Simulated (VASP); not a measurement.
Computed with PBE GGA, VASP's PBE PAW potentials (set 64) (plane waves; VASP).

VASP ran on this input.

File POSCAR:
```
Ag
1.0
  0.0000000000   2.0992770000   2.0088190000
  2.0882910000   0.0000000000   2.0088190000
  2.0882910000   2.0992770000   0.0000000000
Ag
1
Cart
  0.0000000000   0.0000000000   0.0000000000
```

KPOINTS:
```
kpoints
0
gamma
  14 14 14
0 0 0
```

INCAR:
```
! general
SYSTEM =Ag
PREC   =Accurate
ENCUT  =400
LREAL  =F
LASPH  =T

! electronic loop
EDIFF  =1E-6
NELM   =100
ALGO   =Normal
LMAXMIX=4

! smearing
ISMEAR =1
SIGMA  =0.1

! functional
GGA    =PE

! ions
ISIF   =2

! output
LWAVE  =F
LCHARG =F
```

POTCAR, in this order: Ag (PBE.64 set). Program: vasp_std.

Estimate the energy per atom (σ→0), band gap (on the k-mesh).

The energy per atom (σ→0) is -2.715 eV/atom. The band gap (on the k-mesh) is none (metal, semimetal or under 0.01 eV).

OSZICAR:
```
...
DAV:   5    -0.296024083539E+01   -0.37364E-05   -0.37356E-05  8533   0.581E-02    0.480E+00
DAV:   6    -0.272419944457E+01    0.23604E+00   -0.11420E+00  7865   0.115E+01    0.317E+00
DAV:   7    -0.271719574264E+01    0.70037E-02   -0.79550E-03  8366   0.963E-01    0.180E+00
DAV:   8    -0.271453996440E+01    0.26558E-02   -0.66713E-04  7910   0.256E-01    0.652E-02
DAV:   9    -0.271454864649E+01   -0.86821E-05   -0.69648E-06  8921   0.247E-02    0.136E-02
DAV:  10    -0.271455515810E+01   -0.65116E-05   -0.37147E-06  8395   0.239E-02    0.550E-03
DAV:  11    -0.271455482898E+01    0.32912E-06   -0.80297E-08  4054   0.309E-03
   1 F= -.27145548E+01 E0= -.27145143E+01  d E =-.121695E-03
```

The crystal is fcc Ag with its cell strained to orthorhombic symmetry (Fmmm). The cell was not relaxed at this level.
